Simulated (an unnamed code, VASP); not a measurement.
# Cross-check of In2O between VASP and the unnamed code, part 2 of 2

Wanted: the spread between two codes on one cell, functional and k mesh. The cell is generated by rule, not measured, and may not be a known phase. The cell is taken from a series of runs on this material, whose earlier steps may have relaxed, scaled, displaced or heated it; both programs get it as it stands.

VASP 6.6.1 and the unnamed code.

So far: The starting structure; the unnamed code: zone-centre phonons, PBEsol.

**3. VASP: zone-centre phonons, PBEsol**

Level of this step: PBEsol; plane waves and PAW (O, In_d); invented cell (VASP).

The same cell, functional, mesh and smearing now go to VASP, with its own data sets.

Lines of VASP's logs that name or quote its potential files are left out.

The input, INCAR:

```
SYSTEM = In2O
PREC = Accurate
ENCUT = 600
EDIFF = 1E-08
NELM = 120
ISMEAR = 1
SIGMA = 0.2
LREAL = .FALSE.
ALGO = Normal
GGA = PS
NBANDS = 39
LORBIT = 11
LWAVE = .FALSE.
LCHARG = .FALSE.
ISIF = 2
IBRION = 8
LASPH = .TRUE.
GGA_COMPAT = .FALSE.
KPAR = 2
```

The input, POSCAR:

```
In2O
1.0
    5.0239327562      0.0000000000      0.0000000000
    0.0000000000      5.0239327562      0.0000000000
    0.0000000000      0.0000000000      5.0239327562
O In
2 4
Direct
    0.0000000000      0.0000000000      0.0000000000
    0.5000000000      0.5000000000      0.5000000000
    0.2500000000      0.2500000000      0.2500000000
    0.7500000000      0.7500000000      0.2500000000
    0.7500000000      0.2500000000      0.7500000000
    0.2500000000      0.7500000000      0.7500000000
```

The input, KPOINTS:

```
Automatic mesh
0
Gamma
8 8 8
0 0 0
```

Potentials, in the order of the species: O and In_d (PBE family, release 64).

Run with:

```console
> mpirun -np 2 vasp_std
```

Numbers of over 12 decimals in the logs are rounded to 6 here.

Log:

```text
[banner, memory and clock lines left out]
running    2 mpi-ranks, on    1 nodes
 distrk:  each k-point on    1 cores,    2 groups
 distr:  one band on    1 cores,    1 groups

 POSCAR found type information on POSCAR O In
 POSCAR found :  2 types and       6 ions
|                                                                             |
|               ----> ADVICE to this user running VASP <----                  |
|                                                                             |
|     You enforced a specific xc type in the INCAR file but a different       |
|     [... a line on the potential file left out ...]
|     I HOPE YOU KNOW WHAT YOU ARE DOING!                                     |
|                                                                             |

 LDA part: xc-table for (Slater+PW92), standard interpolation
 POSCAR, INCAR and KPOINTS ok, starting setup
 FFT: planning ... GRIDC
 FFT: planning ... GRID_SOFT
 FFT: planning ... GRID
 WAVECAR not read
 entering main loop
       N       E                     dE             d eps       ncg     rms          rms(c)
DAV:   1     0.743487359987E+03    0.74349E+03   -0.32877E+04  2737   0.245E+03
DAV:   2     0.963589816989E+02   -0.64713E+03   -0.62549E+03  2737   0.586E+02
DAV:   3    -0.203736858332E+02   -0.11673E+03   -0.11045E+03  3373   0.233E+02
DAV:   4    -0.287821478744E+02   -0.84085E+01   -0.82775E+01  3252   0.648E+01
DAV:   5    -0.290285610273E+02   -0.24641E+00   -0.24623E+00  3275   0.108E+01    0.142E+01
DAV:   6    -0.245283476323E+02    0.45002E+01   -0.26026E+01  3936   0.412E+01    0.150E+01
DAV:   7    -0.242739774764E+02    0.25437E+00   -0.38835E+00  3278   0.117E+01    0.299E+00
DAV:   8    -0.242479926987E+02    0.25985E-01   -0.53154E-01  3403   0.373E+00    0.167E+00
DAV:   9    -0.242294627568E+02    0.18530E-01   -0.67993E-02  4199   0.252E+00    0.122E+00
DAV:  10    -0.242273031039E+02    0.21597E-02   -0.51825E-02  3887   0.192E+00    0.301E-01
DAV:  11    -0.242250322831E+02    0.22708E-02   -0.92017E-03  3959   0.752E-01    0.761E-02
DAV:  12    -0.242251981975E+02   -0.16591E-03   -0.17584E-03  3226   0.221E-01    0.792E-02
DAV:  13    -0.242251917091E+02    0.64884E-05   -0.14235E-04  4020   0.116E-01    0.414E-02
DAV:  14    -0.242251904057E+02    0.13034E-05   -0.39532E-05  3771   0.744E-02    0.145E-02
DAV:  15    -0.242251885612E+02    0.18445E-05   -0.10934E-05  4239   0.233E-02    0.372E-03
DAV:  16    -0.242251885777E+02   -0.16499E-07   -0.17215E-06  3581   0.848E-03    0.234E-03
DAV:  17    -0.242251885989E+02   -0.21183E-07   -0.18105E-07  3258   0.292E-03    0.898E-04
DAV:  18    -0.242251885312E+02    0.67742E-07   -0.13094E-07  2924   0.234E-03    0.132E-03
DAV:  19    -0.242251885407E+02   -0.95406E-08   -0.26658E-08  2419   0.128E-03
   1 F= -.24225189E+02 E0= -.24227820E+02  d E =0.789381E-02
 Linear response reoptimize wavefunctions to high precision
DAV:   1    -0.242251885502E+02   -0.95333E-08   -0.64270E-09  2190   0.437E-04
DAV:   2    -0.242251885504E+02   -0.17008E-09   -0.86406E-10  1603   0.234E-04
DAV:   3    -0.242251885505E+02   -0.43656E-10   -0.24556E-10  1610   0.108E-04
 Linear response DOF=           2
 Linear response progress:
  Degree of freedom:   1/  2
       N       E                     dE             d eps       ncg     rms          rms(c)
RMM:   1    -0.378685445154E+00   -0.37869E+00    0.47571E-01 18679   0.281E+00
RMM:   2    -0.368766721015E+00    0.99187E-02   -0.15525E-02 11257   0.688E-01    0.220E-01
RMM:   3    -0.369983210754E+00   -0.12165E-02   -0.33164E-03 14325   0.301E-01    0.923E-02
RMM:   4    -0.371167356760E+00   -0.11841E-02   -0.56592E-04 13556   0.112E-01    0.211E-02
RMM:   5    -0.371379033852E+00   -0.21168E-03   -0.92135E-05 15104   0.420E-02    0.151E-02
RMM:   6    -0.371346166222E+00    0.32868E-04   -0.10307E-05 14605   0.158E-02    0.770E-03
RMM:   7    -0.371347167190E+00   -0.10010E-05   -0.70057E-07 15109   0.685E-03    0.550E-03
RMM:   8    -0.371373203117E+00   -0.26036E-04   -0.48925E-07 13489   0.352E-03    0.428E-03
RMM:   9    -0.371369402387E+00    0.38007E-05    0.12711E-07 14814   0.157E-03    0.821E-04
RMM:  10    -0.371374542613E+00   -0.51402E-05    0.10918E-08 14750   0.702E-04    0.841E-04
RMM:  11    -0.371374462621E+00    0.79992E-07    0.38232E-08 14020   0.333E-04    0.441E-04
RMM:  12    -0.371374490267E+00   -0.27646E-07    0.10449E-08 15715   0.150E-04    0.151E-04
RMM:  13    -0.371374408157E+00    0.82110E-07    0.43939E-08 15601   0.858E-05    0.774E-05
RMM:  14    -0.371374376918E+00    0.31238E-07    0.50927E-08 14997   0.615E-05    0.266E-05
RMM:  15    -0.371374345334E+00    0.31584E-07    0.64055E-08 15006   0.528E-05    0.703E-06
RMM:  16    -0.371374321578E+00    0.23756E-07    0.93329E-08 15551   0.476E-05    0.712E-06
RMM:  17    -0.371374319057E+00    0.25218E-08    0.87508E-08 11886   0.454E-05    0.818E-07
 first order change of Fermi-energy  -0.18542E-03
 force on displaced ion       1 direction 1 :  -3.136   0.000   0.000
 Linear response progress:
  Degree of freedom:   2/  2
       N       E                     dE             d eps       ncg     rms          rms(c)
RMM:   1    -0.237796128141E+00   -0.23780E+00   -0.73898E-02 16430   0.385E+00
RMM:   2    -0.239999478665E+00   -0.22034E-02   -0.18207E-02 18752   0.840E-01    0.127E-01
RMM:   3    -0.239875507910E+00    0.12397E-03   -0.24900E-03 19664   0.283E-01    0.592E-02
RMM:   4    -0.239739426822E+00    0.13608E-03   -0.36059E-04 20344   0.112E-01    0.446E-02
RMM:   5    -0.239697219676E+00    0.42207E-04   -0.91075E-05 20909   0.490E-02    0.310E-02
RMM:   6    -0.239669310663E+00    0.27909E-04   -0.18004E-05 20841   0.216E-02    0.243E-03
RMM:   7    -0.239679972687E+00   -0.10662E-04   -0.80729E-06 21049   0.776E-03    0.201E-03
RMM:   8    -0.239687031845E+00   -0.70592E-05   -0.15367E-06 21463   0.322E-03    0.936E-04
RMM:   9    -0.239692214854E+00   -0.51830E-05   -0.23381E-06 21369   0.130E-03    0.239E-04
RMM:  10    -0.239691532864E+00    0.68199E-06   -0.11936E-06 21737   0.544E-04    0.152E-04
RMM:  11    -0.239691490315E+00    0.42549E-07   -0.41163E-07 21917   0.267E-04    0.644E-05
RMM:  12    -0.239691149499E+00    0.34082E-06   -0.24844E-07 21912   0.153E-04    0.255E-05
RMM:  13    -0.239691168260E+00   -0.18761E-07   -0.75329E-08 22141   0.101E-04    0.319E-05
RMM:  14    -0.239691167409E+00    0.85185E-09   -0.10013E-07 22314   0.726E-05    0.117E-05
RMM:  15    -0.239691183223E+00   -0.15814E-07   -0.10787E-08 22203   0.569E-05    0.598E-06
RMM:  16    -0.239691177139E+00    0.60838E-08   -0.20465E-08 18788   0.481E-05    0.356E-06
 first order change of Fermi-energy   0.41386E-04
 force on displaced ion       3 direction 1 :  -3.074  -5.033  -5.033
 Linear response finished
```

Hardware: 2 MPI ranks of Intel Xeon Platinum 8488C (Sapphire Rapids), shared host.

Parts of OUTCAR (step 3):

```text
ion  position               nearest neighbor table
   1  0.000  0.000  0.000-   3 2.18   4 2.18   5 2.18   6 2.18
   2  0.500  0.500  0.500-   3 2.18   4 2.18   5 2.18   6 2.18
   3  0.250  0.250  0.250-   1 2.18   2 2.18   4 3.55   5 3.55   6 3.55   5 3.55   6 3.55   4 3.55
                             6 3.55   6 3.55   4 3.55   5 3.55   5 3.55   4 3.55
   4  0.750  0.750  0.250-   1 2.18   2 2.18   3 3.55   5 3.55   6 3.55   5 3.55   6 3.55   3 3.55
                             5 3.55   5 3.55   3 3.55   6 3.55   6 3.55   3 3.55
   5  0.750  0.250  0.750-   1 2.18   2 2.18   3 3.55   4 3.55   6 3.55   3 3.55   4 3.55   4 3.55
                             6 3.55   4 3.55   3 3.55   6 3.55   3 3.55   6 3.55
   6  0.250  0.750  0.750-   1 2.18   2 2.18   3 3.55   4 3.55   5 3.55   3 3.55   4 3.55   3 3.55
                             5 3.55   3 3.55   4 3.55   5 3.55   4 3.55   5 3.55

  LATTYP: Found a simple cubic cell.
 ALAT       =     5.0239327562

 Subroutine GETGRP returns: Found 48 space group operations
 (whereof 24 operations were pure point group operations)

The static configuration has the point symmetry T_d .
 The point group associated with its full space group is O_h .

 Found     35 irreducible k-points:

   k-points           NKPTS =     35   k-points in BZ     NKDIM =     35   number of bands    NBANDS=     39

   dimension x,y,z NGX =    40 NGY =   40 NGZ =   40
   dimension x,y,z NGXF=    80 NGYF=   80 NGZF=   80

   ENCUT  =  600.0 eV  44.10 Ry    6.64 a.u.  10.03 10.03 10.03*2*pi/ulx,y,z

   NELECT =      64.0000    total number of electrons

 k-points in reciprocal lattice and weights: Automatic mesh
   0.00000000  0.00000000  0.00000000       0.002
   0.12500000  0.00000000  0.00000000       0.012
   0.25000000  0.00000000  0.00000000       0.012
   0.37500000  0.00000000  0.00000000       0.012
   0.50000000  0.00000000  0.00000000       0.006
   0.12500000  0.12500000  0.00000000       0.023
   0.25000000  0.12500000  0.00000000       0.047
   0.37500000  0.12500000  0.00000000       0.047
   0.50000000  0.12500000  0.00000000       0.023
[...]
0.50000000  0.50000000  0.37500000       0.012
   0.50000000  0.50000000  0.50000000       0.002

 average (electrostatic) potential at core
       1 -69.4601       2 -69.4601       3 -94.7260       4 -94.7260       5 -94.7260
       6 -94.7260

 Eigenvectors and eigenvalues of the dynamical matrix
 ----------------------------------------------------

   1 f  =    9.620003 THz    60.444259 2PiTHz  320.888747 cm-1    39.785116 meV
             X         Y         Z           dx          dy          dz
      0.000000  0.000000  0.000000    -0.072713    0.267431   -0.529364
      2.511966  2.511966  2.511966    -0.072713    0.267431   -0.529364
      1.255983  1.255983  1.255983     0.088883    0.122855    0.043275
      3.767950  3.767950  1.255983    -0.215293   -0.181322    0.155161
      3.767950  1.255983  3.767950     0.242550   -0.223103    0.196943
      1.255983  3.767950  3.767950    -0.061626    0.081073    0.001493

   2 f  =    9.620003 THz    60.444259 2PiTHz  320.888747 cm-1    39.785116 meV
             X         Y         Z           dx          dy          dz
      0.000000  0.000000  0.000000    -0.451086   -0.371198   -0.125566
      2.511966  2.511966  2.511966    -0.451086   -0.371198   -0.125566
      1.255983  1.255983  1.255983     0.227268    0.235247    0.259779
      3.767950  3.767950  1.255983     0.155117    0.163096   -0.212710
      3.767950  1.255983  3.767950     0.013976   -0.096101    0.046487
      1.255983  3.767950  3.767950    -0.058175   -0.023950    0.000582

   3 f  =    9.620003 THz    60.444259 2PiTHz  320.888747 cm-1    39.785116 meV
             X         Y         Z           dx          dy          dz
      0.000000  0.000000  0.000000     0.385055   -0.384351   -0.247062
      2.511966  2.511966  2.511966     0.385055   -0.384351   -0.247062
      1.255983  1.255983  1.255983     0.109237    0.032393    0.046104
      3.767950  3.767950  1.255983    -0.032727   -0.109571    0.046509
      3.767950  1.255983  3.767950    -0.111614    0.111684   -0.174746
      1.255983  3.767950  3.767950    -0.253578    0.253648    0.267360

   4 f  =    6.505712 THz    40.876593 2PiTHz  217.007186 cm-1    26.905450 meV
             X         Y         Z           dx          dy          dz
      0.000000  0.000000  0.000000    -0.000000    0.000000   -0.000000
      2.511966  2.511966  2.511966     0.000000    0.000000    0.000000
      1.255983  1.255983  1.255983     0.288675    0.288675    0.288675
      3.767950  3.767950  1.255983    -0.288675   -0.288675    0.288675
      3.767950  1.255983  3.767950    -0.288675    0.288675   -0.288675
      1.255983  3.767950  3.767950     0.288675   -0.288675   -0.288675

   5 f  =    5.568970 THz    34.990873 2PiTHz  185.760856 cm-1    23.031400 meV
             X         Y         Z           dx          dy          dz
      0.000000  0.000000  0.000000     0.703374    0.001355    0.072547
      2.511966  2.511966  2.511966    -0.703374   -0.001355   -0.072547
      1.255983  1.255983  1.255983     0.000000   -0.000000    0.000000
      3.767950  3.767950  1.255983     0.000000   -0.000000    0.000000
      3.767950  1.255983  3.767950     0.000000    0.000000   -0.000000
      1.255983  3.767950  3.767950     0.000000   -0.000000    0.000000

   6 f  =    5.568970 THz    34.990873 2PiTHz  185.760856 cm-1    23.031400 meV
             X         Y         Z           dx          dy          dz
      0.000000  0.000000  0.000000    -0.054941   -0.451856    0.541117
      2.511966  2.511966  2.511966     0.054941    0.451856   -0.541117
      1.255983  1.255983  1.255983     0.000000   -0.000000    0.000000
      3.767950  3.767950  1.255983    -0.000000   -0.000000   -0.000000
      3.767950  1.255983  3.767950    -0.000000   -0.000000   -0.000000
      1.255983  3.767950  3.767950    -0.000000   -0.000000    0.000000

   7 f  =    5.568970 THz    34.990873 2PiTHz  185.760856 cm-1    23.031400 meV
             X         Y         Z           dx          dy          dz
      0.000000  0.000000  0.000000    -0.047396    0.543897    0.449366
      2.511966  2.511966  2.511966     0.047396   -0.543897   -0.449366
      1.255983  1.255983  1.255983     0.000000    0.000000    0.000000
      3.767950  3.767950  1.255983    -0.000000    0.000000   -0.000000
      3.767950  1.255983  3.767950    -0.000000    0.000000   -0.000000
      1.255983  3.767950  3.767950     0.000000    0.000000   -0.000000

   8 f  =    0.019360 THz     0.121645 2PiTHz    0.645793 cm-1     0.080068 meV
             X         Y         Z           dx          dy          dz
      0.000000  0.000000  0.000000     0.067178    0.163887   -0.018236
      2.511966  2.511966  2.511966     0.067178    0.163887   -0.018236
      1.255983  1.255983  1.255983     0.180189    0.444568   -0.053313
      3.767950  3.767950  1.255983     0.179596    0.443975   -0.045802
      3.767950  1.255983  3.767950     0.185516    0.446159   -0.047986
      1.255983  3.767950  3.767950     0.184923    0.446751   -0.051129

   9 f  =    0.019360 THz     0.121645 2PiTHz    0.645793 cm-1     0.080068 meV
             X         Y         Z           dx          dy          dz
      0.000000  0.000000  0.000000     0.008063    0.016403    0.177116
      2.511966  2.511966  2.511966     0.008063    0.016403    0.177116
      1.255983  1.255983  1.255983     0.018767    0.041567    0.480917
      3.767950  3.767950  1.255983     0.024524    0.047324    0.481712
      3.767950  1.255983  3.767950     0.019300    0.047586    0.481450
      1.255983  3.767950  3.767950     0.025057    0.041829    0.481179

  10 f  =    0.019360 THz     0.121645 2PiTHz    0.645793 cm-1     0.080068 meV
             X         Y         Z           dx          dy          dz
      0.000000  0.000000  0.000000    -0.164701    0.067649    0.001233
      2.511966  2.511966  2.511966    -0.164701    0.067649    0.001233
      1.255983  1.255983  1.255983    -0.448695    0.186492    0.004928
      3.767950  3.767950  1.255983    -0.448655    0.186533    0.001773
      3.767950  1.255983  3.767950    -0.446497    0.181179    0.007126
      1.255983  3.767950  3.767950    -0.446457    0.181139   -0.000426

  11 f/i=    2.258216 THz    14.188791 2PiTHz   75.325983 cm-1     9.339227 meV
             X         Y         Z           dx          dy          dz
      0.000000  0.000000  0.000000    -0.000000   -0.000000    0.000000
      2.511966  2.511966  2.511966    -0.000000   -0.000000    0.000000
      1.255983  1.255983  1.255983    -0.351131    0.355927   -0.004797
      3.767950  3.767950  1.255983     0.351131   -0.355927   -0.004797
      3.767950  1.255983  3.767950     0.351131    0.355927    0.004797
      1.255983  3.767950  3.767950    -0.351131   -0.355927    0.004797

  12 f/i=    2.258216 THz    14.188791 2PiTHz   75.325983 cm-1     9.339227 meV
             X         Y         Z           dx          dy          dz
      0.000000  0.000000  0.000000     0.000000   -0.000000    0.000000
      2.511966  2.511966  2.511966     0.000000   -0.000000    0.000000
      1.255983  1.255983  1.255983    -0.208264   -0.199956    0.408220
      3.767950  3.767950  1.255983     0.208264    0.199956    0.408220
      3.767950  1.255983  3.767950     0.208264   -0.199956   -0.408220
      1.255983  3.767950  3.767950    -0.208264    0.199956   -0.408220

  13 f/i=    2.394799 THz    15.046964 2PiTHz   79.881885 cm-1     9.904087 meV
             X         Y         Z           dx          dy          dz
      0.000000  0.000000  0.000000     0.285583   -0.168049   -0.038273
      2.511966  2.511966  2.511966     0.285583   -0.168049   -0.038273
      1.255983  1.255983  1.255983    -0.240550    0.258205    0.115520
      3.767950  3.767950  1.255983    -0.169626    0.329130   -0.102285
      3.767950  1.255983  3.767950     0.070865   -0.200091    0.426936
      1.255983  3.767950  3.767950     0.141790   -0.271015   -0.413700
    [... 43 further lines ...]
      3.767950  1.255983  3.767950     0.427480    0.434901    0.007421
      1.255983  3.767950  3.767950    -0.184361   -0.176939   -0.007421

 ELASTIC MODULI CONTR FROM IONIC RELAXATION (kBar)
 Direction    XX          YY          ZZ          XY          YZ          ZX
 --------------------------------------------------------------------------------
 XX          -0.0000     -0.0000     -0.0000      0.0000     -0.0000      0.0000
 YY          -0.0000     -0.0000     -0.0000      0.0000      0.0000      0.0000
 ZZ          -0.0000     -0.0000     -0.0000     -0.0000      0.0000      0.0000
 XY           0.0000      0.0000     -0.0000    -91.5604      0.0000      0.0000
 YZ          -0.0000      0.0000      0.0000      0.0000    -91.5604      0.0000
 ZX           0.0000      0.0000      0.0000      0.0000      0.0000    -91.5604
 --------------------------------------------------------------------------------
```

**4. Comparison**

Known differences besides the potentials themselves: VASP's run holds the zone centre alone; the cutoff is 420 eV in the unnamed code and 600 eV in VASP; the unnamed code makes its cores anew for this functional, VASP keeps those of its PBE data sets. Total energies have different zeros and are not compared.

The two programs side by side:

| quantity | unnamed code | VASP | difference |
| --- | --- | --- | --- |
| optical mode 1 to 3 (imaginary, printed as negative) (cm⁻¹) | -86.7 | -85.3 | -1.3 |
| optical mode 4 to 6 (imaginary, printed as negative) (cm⁻¹) | -80.7 | -79.9 | -0.8 |
| optical mode 7 to 8 (imaginary, printed as negative) (cm⁻¹) | -79.8 | -75.3 | -4.5 |
| optical mode 9 to 11 (cm⁻¹) | 179.1 | 185.8 | -3.60 % |
| optical mode 12 (cm⁻¹) | 215.1 | 217.0 | -0.90 % |
| optical mode 13 to 15 (cm⁻¹) | 314.1 | 320.9 | -2.13 % |

Modes are paired by rising frequency, not by their patterns, so a pair may set unlike modes beside each other; they are those without the splitting of longitudinal modes.

**5. Summary of results**

```yaml
r_m_s_difference_of_the_optical_zone_centre_modes_each_program_s_sorted_by_frequency_zone_centre_phonons_pbesol: 4.7 cm⁻¹
difference_in_optical_mode_9_to_11_zone_centre_phonons_pbesol: -3.6 %
```

What this shows: The r.m.s. difference of the optical zone-centre modes, each program's sorted by frequency is 4.7 cm⁻¹ (zone-centre phonons, PBEsol). Among the rows given in per cent, the largest difference of the zone-centre phonons, PBEsol pair is in optical mode 9 to 11, -3.6 %. How closely two codes agree says nothing of how well the functional describes the real material.

[Lines on the potential files, build, host, timing and source positions are cut from VASP's logs without a mark.]

[Logs are printed without paths, hosts, clocks, repeated set-up lines and the standing remarks that a program may print on its own settings, such as how far it seeks lower states.]

[Hosts, paths, dates, database ids (printed as entryN), source tags and the programs' standing remarks are cut or masked in the printed files.]

[VASP runs that did not converge can be left out without a line of their own.]
